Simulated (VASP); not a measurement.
Given:

```yaml
crystal:
  lattice:
    - [0.00000, 2.91106, 2.91106]
    - [2.91106, 0.00000, 2.91106]
    - [2.91106, 2.91106, 0.00000]
  atoms:
    - { symbol: Eu, position: [0.00000, 0.00000, 0.00000] }
    - { symbol: S, position: [0.50000, 0.50000, 0.50000] }
```

The numbers are results of optB86b-vdW, VASP's PBE PAW potentials (set 64) (plane waves; VASP), not measurements. Settings: 520 eV cut-off, 7×7×7 Γ-centred mesh, Gaussian smearing of 0.050 eV, potentials Eu_2 S.

The 4f electrons are frozen in the core of the lanthanide potential, so 4f levels, which can set the real gap, and their magnetism are missing.

**Question.** What does the run give for the energy per atom (σ→0)?

**Answer.** 
| Property | Result |
|---|---|
| energy per atom (σ→0) | -3501 meV/atom |

The absolute energy has meaning only against runs of the same code, potentials and settings.

The compound is EuS in the rock salt structure. It was relaxed first, which changed the volume by -7 %. The start is the result of an earlier pass.
